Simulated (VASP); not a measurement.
These are PBE GGA, VASP's PBE PAW potentials (set 64) (plane waves; VASP 6.6.1) values and carry that method's errors.

Input for VASP

### INCAR
```
SYSTEM = CuZn35O36
NELMIN = 4
ENCUT = 400
PREC = Normal
SIGMA = 0.05   # width (eV)
GGA = PE   # PBE
NELECT = 648.0
LWAVE = T
EDIFFG = -0.03
LCHARG = F
LREAL = Auto   # projection in real space or not
IBRION = 2
ISYM = 0
EDIFF = 1E-5
LASPH = T   # aspherical one-centre terms
ALGO = Fast
ISMEAR = 0   # Gaussian
NELM = 100
LMAXMIX = 4   # l cut-off of mixed one-centre charges
ISIF = 2
NSW = 60   # most ionic steps
```

File KPOINTS:
```
Automatic mesh
0
Gamma
1 1 1
0 0 0
```

**POSCAR**
```
CuZn35O36
1
    4.9323206973    -8.5430314063     0.0000000000
    4.9323206973     8.5430314063     0.0000000000
    0.0000000000     0.0000000000    10.5847754337
Zn O Cu
35 36 1
Direct
  0.2222220000   0.1111110000   0.2500000000
  0.1111110000   0.2222220000   0.0000000000
  0.2222220000   0.1111110000   0.7500000000
  0.1111110000   0.2222220000   0.5000000000
  0.2222220000   0.4444440000   0.2500000000
  0.1111110000   0.5555560000   0.0000000000
  0.2222220000   0.4444440000   0.7500000000
  0.1111110000   0.5555560000   0.5000000000
  0.2222220000   0.7777780000   0.2500000000
  0.1111110000   0.8888890000   0.0000000000
  0.2222220000   0.7777780000   0.7500000000
  0.1111110000   0.8888890000   0.5000000000
  0.5555560000   0.1111110000   0.2500000000
  0.4444440000   0.2222220000   0.0000000000
  0.5555560000   0.1111110000   0.7500000000
  0.4444440000   0.2222220000   0.5000000000
  0.5555560000   0.4444440000   0.2500000000
  0.4444440000   0.5555560000   0.0000000000
  0.5555560000   0.4444440000   0.7500000000
  0.5555560000   0.7777780000   0.2500000000
  0.4444440000   0.8888890000   0.0000000000
  0.5555560000   0.7777780000   0.7500000000
  0.4444440000   0.8888890000   0.5000000000
  0.8888890000   0.1111110000   0.2500000000
  0.7777780000   0.2222220000   0.0000000000
  0.8888890000   0.1111110000   0.7500000000
  0.7777780000   0.2222220000   0.5000000000
  0.8888890000   0.4444440000   0.2500000000
  0.7777780000   0.5555560000   0.0000000000
  0.8888890000   0.4444440000   0.7500000000
  0.7777780000   0.5555560000   0.5000000000
  0.8888890000   0.7777780000   0.2500000000
  0.7777780000   0.8888890000   0.0000000000
  0.8888890000   0.7777780000   0.7500000000
  0.7777780000   0.8888890000   0.5000000000
  0.2222220000   0.1111110000   0.4410000000
  0.1111110000   0.2222220000   0.1910000000
  0.2222220000   0.1111110000   0.9410000000
  0.1111110000   0.2222220000   0.6910000000
  0.2230370000   0.4445880000   0.4365480000
  0.1111110000   0.5555560000   0.1910000000
  0.2222220000   0.4444440000   0.9410000000
  0.1111110000   0.5555560000   0.6910000000
  0.2222220000   0.7777780000   0.4410000000
  0.1111110000   0.8888890000   0.1910000000
  0.2222220000   0.7777780000   0.9410000000
  0.1111110000   0.8888890000   0.6910000000
  0.5555560000   0.1111110000   0.4410000000
  0.4444440000   0.2222220000   0.1910000000
  0.5555560000   0.1111110000   0.9410000000
  0.4444440000   0.2222220000   0.6910000000
  0.5520270000   0.4441260000   0.4382520000
  0.4444440000   0.5555560000   0.1910000000
  0.5555560000   0.4444440000   0.9410000000
  0.4470010000   0.5578400000   0.6929260000
  0.5553270000   0.7725700000   0.4416310000
  0.4444440000   0.8888890000   0.1910000000
  0.5555560000   0.7777780000   0.9410000000
  0.4444440000   0.8888890000   0.6910000000
  0.8888890000   0.1111110000   0.4410000000
  0.7777780000   0.2222220000   0.1910000000
  0.8888890000   0.1111110000   0.9410000000
  0.7777780000   0.2222220000   0.6910000000
  0.8888890000   0.4444440000   0.4410000000
  0.7777780000   0.5555560000   0.1910000000
  0.8888890000   0.4444440000   0.9410000000
  0.7777780000   0.5555560000   0.6910000000
  0.8888890000   0.7777780000   0.4410000000
  0.7777780000   0.8888890000   0.1910000000
  0.8888890000   0.7777780000   0.9410000000
  0.7777780000   0.8888890000   0.6910000000
  0.4398020000   0.5552580000   0.4992950000
```

POTCAR, in this order: Zn O Cu (PBE.64 set). Program: vasp_gam.

Output

**OSZICAR**
```
...
       N       E                     dE             d eps       ncg     rms          rms(c)
DAV:   1    -0.318364540530E+03    0.37998E-01   -0.14181E+01   808   0.679E+00    0.759E-01
RMM:   2    -0.318408704547E+03   -0.44164E-01   -0.34859E-01   995   0.135E+00    0.165E+00
RMM:   3    -0.318399560348E+03    0.91442E-02   -0.72201E-02   972   0.523E-01    0.897E-01
RMM:   4    -0.318397321036E+03    0.22393E-02   -0.11502E-02   941   0.173E-01    0.258E-01
RMM:   5    -0.318397062837E+03    0.25820E-03   -0.18579E-03   882   0.742E-02    0.170E-01
RMM:   6    -0.318396981608E+03    0.81229E-04   -0.74644E-04   890   0.465E-02    0.355E-02
RMM:   7    -0.318396986910E+03   -0.53020E-05   -0.91734E-05   641   0.214E-02
  37 F= -.31839699E+03 E0= -.31839698E+03  d E =-.904681E-02
       N       E                     dE             d eps       ncg     rms          rms(c)
DAV:   1    -0.318390434208E+03    0.65474E-02   -0.62898E+00   808   0.452E+00    0.474E-01
RMM:   2    -0.318404220398E+03   -0.13786E-01   -0.14807E-01  1023   0.851E-01    0.290E-01
RMM:   3    -0.318407140483E+03   -0.29201E-02   -0.18193E-02   929   0.258E-01    0.736E-01
RMM:   4    -0.318404575643E+03    0.25648E-02   -0.39079E-03   964   0.133E-01    0.230E-01
RMM:   5    -0.318404483020E+03    0.92624E-04   -0.95306E-04   859   0.511E-02    0.109E-01
RMM:   6    -0.318404426368E+03    0.56652E-04   -0.33582E-04   839   0.330E-02    0.256E-02
RMM:   7    -0.318404431834E+03   -0.54658E-05   -0.53443E-05   595   0.178E-02
  38 F= -.31840443E+03 E0= -.31840442E+03  d E =-.164917E-01
       N       E                     dE             d eps       ncg     rms          rms(c)
DAV:   1    -0.318406413448E+03   -0.19871E-02   -0.90195E-01   800   0.181E+00    0.161E-01
RMM:   2    -0.318408772282E+03   -0.23588E-02   -0.22092E-02  1032   0.341E-01    0.278E-01
RMM:   3    -0.318408736307E+03    0.35975E-04   -0.24818E-03   979   0.109E-01    0.266E-01
RMM:   4    -0.318408421630E+03    0.31468E-03   -0.50678E-04   725   0.414E-02    0.594E-02
RMM:   5    -0.318408397194E+03    0.24436E-04   -0.13170E-04   687   0.200E-02    0.281E-02
RMM:   6    -0.318408395588E+03    0.16053E-05   -0.64924E-05   641   0.156E-02
  39 F= -.31840840E+03 E0= -.31840839E+03  d E =-.396375E-02
       N       E                     dE             d eps       ncg     rms          rms(c)
DAV:   1    -0.318395271101E+03    0.13126E-01   -0.81132E+00   776   0.542E+00    0.501E-01
RMM:   2    -0.318418141987E+03   -0.22871E-01   -0.20037E-01  1012   0.105E+00    0.990E-01
RMM:   3    -0.318415767127E+03    0.23749E-02   -0.28780E-02  1011   0.353E-01    0.696E-01
RMM:   4    -0.318413800905E+03    0.19662E-02   -0.45583E-03   882   0.117E-01    0.181E-01
RMM:   5    -0.318413562689E+03    0.23822E-03   -0.10618E-03   849   0.559E-02    0.106E-01
RMM:   6    -0.318413526381E+03    0.36308E-04   -0.52649E-04   839   0.393E-02    0.371E-02
RMM:   7    -0.318413525839E+03    0.54234E-06   -0.64589E-05   616   0.213E-02
  40 F= -.31841353E+03 E0= -.31841352E+03  d E =-.909400E-02
       N       E                     dE             d eps       ncg     rms          rms(c)
DAV:   1    -0.318413783499E+03   -0.25712E-03   -0.14301E+00   816   0.226E+00    0.186E-01
RMM:   2    -0.318416756906E+03   -0.29734E-02   -0.28452E-02  1003   0.389E-01    0.301E-01
RMM:   3    -0.318416763983E+03   -0.70761E-05   -0.37547E-03   932   0.134E-01    0.277E-01
RMM:   4    -0.318416422076E+03    0.34191E-03   -0.72229E-04   849   0.537E-02    0.738E-02
RMM:   5    -0.318416388642E+03    0.33434E-04   -0.17694E-04   730   0.233E-02    0.297E-02
RMM:   6    -0.318416387042E+03    0.16004E-05   -0.86534E-05   685   0.174E-02
  41 F= -.31841639E+03 E0= -.31841638E+03  d E =-.286120E-02
       N       E                     dE             d eps       ncg     rms          rms(c)
DAV:   1    -0.318411636122E+03    0.47525E-02   -0.32923E+00   808   0.343E+00    0.287E-01
RMM:   2    -0.318418650390E+03   -0.70143E-02   -0.65635E-02  1005   0.594E-01    0.491E-01
RMM:   3    -0.318418430761E+03    0.21963E-03   -0.89588E-03   955   0.203E-01    0.404E-01
RMM:   4    -0.318417717992E+03    0.71277E-03   -0.15686E-03   903   0.783E-02    0.112E-01
RMM:   5    -0.318417643325E+03    0.74667E-04   -0.43600E-04   810   0.344E-02    0.439E-02
RMM:   6    -0.318417639519E+03    0.38053E-05   -0.16755E-04   760   0.233E-02    0.154E-02
RMM:   7    -0.318417640626E+03   -0.11070E-05   -0.21712E-05   486   0.137E-02
  42 F= -.31841764E+03 E0= -.31841764E+03  d E =-.411479E-02
       N       E                     dE             d eps       ncg     rms          rms(c)
DAV:   1    -0.318417609306E+03    0.30213E-04   -0.47573E-02   888   0.411E-01    0.330E-02
RMM:   2    -0.318417691168E+03   -0.81862E-04   -0.84457E-04   997   0.667E-02    0.364E-02
RMM:   3    -0.318417707691E+03   -0.16523E-04   -0.98991E-05   606   0.230E-02    0.648E-02
RMM:   4    -0.318417686044E+03    0.21647E-04   -0.21524E-05   477   0.137E-02    0.129E-02
RMM:   5    -0.318417686068E+03   -0.23952E-07   -0.85778E-06   466   0.603E-03
  43 F= -.31841769E+03 E0= -.31841768E+03  d E =-.416023E-02
       N       E                     dE             d eps       ncg     rms          rms(c)
DAV:   1    -0.318417542343E+03    0.14370E-03   -0.70688E-01   812   0.160E+00    0.131E-01
RMM:   2    -0.318419005693E+03   -0.14633E-02   -0.13477E-02   996   0.270E-01    0.227E-01
RMM:   3    -0.318418956163E+03    0.49530E-04   -0.18402E-03   939   0.936E-02    0.184E-01
RMM:   4    -0.318418805982E+03    0.15018E-03   -0.31057E-04   698   0.358E-02    0.508E-02
RMM:   5    -0.318418785446E+03    0.20536E-04   -0.91834E-05   653   0.180E-02    0.183E-02
RMM:   6    -0.318418785559E+03   -0.11269E-06   -0.34932E-05   535   0.128E-02
  44 F= -.31841879E+03 E0= -.31841878E+03  d E =-.109949E-02
       N       E                     dE             d eps       ncg     rms          rms(c)
DAV:   1    -0.318416233622E+03    0.25518E-02   -0.16100E+00   792   0.242E+00    0.202E-01
RMM:   2    -0.318419628740E+03   -0.33951E-02   -0.30877E-02   988   0.410E-01    0.358E-01
RMM:   3    -0.318419470427E+03    0.15831E-03   -0.44577E-03   965   0.145E-01    0.275E-01
RMM:   4    -0.318419135873E+03    0.33455E-03   -0.67021E-04   831   0.515E-02    0.763E-02
RMM:   5    -0.318419092309E+03    0.43565E-04   -0.20619E-04   752   0.252E-02    0.273E-02
RMM:   6    -0.318419093187E+03   -0.87783E-06   -0.75829E-05   658   0.166E-02
  45 F= -.31841909E+03 E0= -.31841909E+03  d E =-.140712E-02
       N       E                     dE             d eps       ncg     rms          rms(c)
DAV:   1    -0.318419027402E+03    0.64907E-04   -0.82693E-02   848   0.547E-01    0.415E-02
RMM:   2    -0.318419185543E+03   -0.15814E-03   -0.15304E-03  1009   0.908E-02    0.660E-02
RMM:   3    -0.318419185668E+03   -0.12571E-06   -0.17230E-04   694   0.300E-02    0.618E-02
RMM:   4    -0.318419166103E+03    0.19566E-04   -0.29880E-05   489   0.149E-02    0.171E-02
RMM:   5    -0.318419163337E+03    0.27659E-05   -0.17045E-05   469   0.826E-03
  46 F= -.31841916E+03 E0= -.31841916E+03  d E =-.147727E-02
       N       E                     dE             d eps       ncg     rms          rms(c)
DAV:   1    -0.318418597525E+03    0.56858E-03   -0.76624E-01   800   0.164E+00    0.135E-01
RMM:   2    -0.318420294156E+03   -0.16966E-02   -0.14348E-02   995   0.276E-01    0.290E-01
RMM:   3    -0.318420026646E+03    0.26751E-03   -0.19735E-03   935   0.971E-02    0.162E-01
RMM:   4    -0.318419923218E+03    0.10343E-03   -0.30938E-04   716   0.344E-02    0.485E-02
RMM:   5    -0.318419898917E+03    0.24301E-04   -0.10285E-04   685   0.181E-02    0.156E-02
RMM:   6    -0.318419900036E+03   -0.11195E-05   -0.25982E-05   501   0.119E-02
  47 F= -.31841990E+03 E0= -.31841990E+03  d E =-.736700E-03
```

### OUTCAR
```
------------------------ aborting loop because EDIFF is reached ----------------------------------------
  FORCE on cell =-STRESS in cart. coord.  units (eV):
  Direction    XX          YY          ZZ          XY          YZ          ZX
  --------------------------------------------------------------------------------------
  Total      -10.9285293    -13.3418962    -16.2535325     -0.0081650      0.5279662     -0.0215964
  in kB      -19.6289627    -23.9636621    -29.1933137     -0.0146654      0.9482913     -0.0387898
  external PRESSURE =     -24.2619795 kB  Pullay stress =       0.0000000 kB
  volume of cell :      892.02
      direct lattice vectors                 reciprocal lattice vectors
     4.932320697 -8.543031406  0.000000000     0.101372159 -0.058527234  0.000000000
     4.932320697  8.543031406  0.000000000     0.101372159  0.058527234  0.000000000
     0.000000000  0.000000000 10.584775434     0.000000000  0.000000000  0.094475316
  FREE ENERGIE OF THE ION-ELECTRON SYSTEM (eV)
  ---------------------------------------------------
  free  energy   TOTEN  =      -318.4199000362 eV

  energy  without entropy=     -318.4198962367  energy(sigma->0) =     -318.41989814

 reached required accuracy - stopping structural energy minimisation
```
(Selected blocks of OUTCAR.)

### CONTCAR
```
CuZn35O36
   1.00000000000000
     4.9323206972999998   -8.5430314063000008    0.0000000000000000
     4.9323206972999998    8.5430314063000008    0.0000000000000000
     0.0000000000000000    0.0000000000000000   10.5847754337000008
  Zn              O               Cu
    35    36     1
Direct
     0.2232320411209647    0.1105641678986500    0.2511421512999841
     0.1118593656750964    0.2219432630242523    0.0005093766620958
     0.2231409991972008    0.1105061641496656    0.7513455519089115
     0.1099070068143572    0.2151700551281054    0.5041399949605564
     0.2224226082701792    0.4426766086073547    0.2502239128454395
     0.1111575171054070    0.5544630478662999    0.0011500756756542
     0.2246430521554998    0.4454733298588920    0.7489166603022361
     0.1091252185654468    0.5536206151312154    0.5025567018731915
     0.2236169768736643    0.7768121809580739    0.2511517871153644
     0.1120605367756722    0.8886145827674138    0.0016136149994995
     0.2232181743520648    0.7769231015178706    0.7517025751251033
     0.1134146100633167    0.8861923320198976    0.5012147839333854
     0.5553450449569451    0.1114920544801462    0.2517445115550264
     0.4459216764515670    0.2239807979683131    0.9999821026139162
     0.5556872097288456    0.1122595215434282    0.7509791595682339
     0.4455737857961760    0.2289540801389077    0.5000989883248373
     0.5551298760146891    0.4450707578681445    0.2524154764224411
     0.4443675912441294    0.5549618330508145    0.9983715109420640
     0.5515221220205899    0.4480508981991524    0.7449329737903628
     0.5574007177674950    0.7771974036406469    0.2502771971935000
     0.4460035531604935    0.8889622842987535    0.0008693956717433
     0.5541733592190222    0.7746483917549120    0.7488294821350221
     0.4467235066632801    0.8906088781298337    0.5023387311523516
     0.8894162984834117    0.1104674888041768    0.2517085786569495
     0.7781349300264815    0.2223965324366322    0.0021435682956095
     0.8882740293069250    0.1110764969675428    0.7526509544615494
     0.7777101029866230    0.2219574289071932    0.5006578044477970
     0.8885513779461897    0.4447614996251211    0.2518669939857936
     0.7762735253841893    0.5545553172074666    0.0000661525514501
     0.8874081015076206    0.4441322362143633    0.7511083110278707
     0.7708372565664819    0.5540118101711137    0.5002332143810790
     0.8896187271330578    0.7770272773460306    0.2512246487605332
     0.7778708012564414    0.8878319720134145    0.0002157916943880
     0.8895548079210041    0.7767722149076963    0.7514632202449806
     0.7844803383053873    0.8898671986301792    0.5041547695574299
     0.2226005878560759    0.1077353938467554    0.4405321650690069
     0.1112406786931896    0.2204328224775284    0.1902491007291309
     0.2228187194368042    0.1103579695932369    0.9409448008354878
     0.1102894905040900    0.2202495864532325    0.6929751756333431
     0.2085435377826794    0.4311995840654835    0.4398794514313947
     0.1112343981860562    0.5542045360073764    0.1912162268801450
     0.2213435778394809    0.4433545958336911    0.9398843342288006
     0.1096436302260599    0.5547375627808830    0.6917808823423611
     0.2247090955148133    0.7753904102438059    0.4405246305830828
     0.1123963164808817    0.8878914370089953    0.1910906124761222
     0.2230681173867379    0.7772165016076396    0.9415890454503152
     0.1120077654472289    0.8879199317244001    0.6909866200268212
     0.5550526193848274    0.1119990983043415    0.4412397608137065
     0.4448303976438711    0.2219648220954969    0.1895150747301800
     0.5563958323650781    0.1113264202667362    0.9408624639367575
     0.4444976886054408    0.2225212221358596    0.6901630169719225
     0.5530157994500220    0.4467311473042962    0.4386962322685414
     0.4443089936505144    0.5551709854550316    0.1880185715096945
     0.5557342942934579    0.4445251188248227    0.9370348330850539
     0.4416825142246282    0.5574983187241728    0.6857539130785647
     0.5683743920533396    0.7902899311113372    0.4399102514820505
     0.4461311675566352    0.8887396887935809    0.1909678837390414
     0.5563684145782803    0.7779603181988753    0.9398580793172926
     0.4452371028740488    0.8899924177754552    0.6916703673742592
     0.8891893159197610    0.1104057237768873    0.4410461697946609
     0.7783286879535956    0.2219365741969989    0.1919393134900041
     0.8888713071384119    0.1109042308160613    0.9421089272940674
     0.7779017947091714    0.2218905253027471    0.6905555050091424
     0.8876700688375778    0.4445614481367364    0.4413098389294075
     0.7781375919072554    0.5553134999281785    0.1895565620818245
     0.8888922636700131    0.4440977476476998    0.9409825413004154
     0.7770905317323098    0.5552966298250409    0.6903463170361109
     0.8919651336220744    0.7770227373644434    0.4406112027327805
     0.7795648598895228    0.8887031807743736    0.1899602932395208
     0.8902389640982086    0.7776229990840695    0.9410209657310571
     0.7792973388463081    0.8891049017383023    0.6930407619462081
     0.4225221628256293    0.5763301575437592    0.4788293832854530
```

At this cut-off the stress carries a Pulay error, which pulls relaxed volumes low. The cell is charged, with a uniform compensating background. The supercell is sampled at Γ alone, which is coarse: total energies, pressure and levels can be off, energies of defects by several tenths of an eV.

The cell is a supercell with a defect, built from ZnO (wurtzite): Cu_Zn, charge -1. The run is not spin-polarised, so no state with unpaired spins was tried.
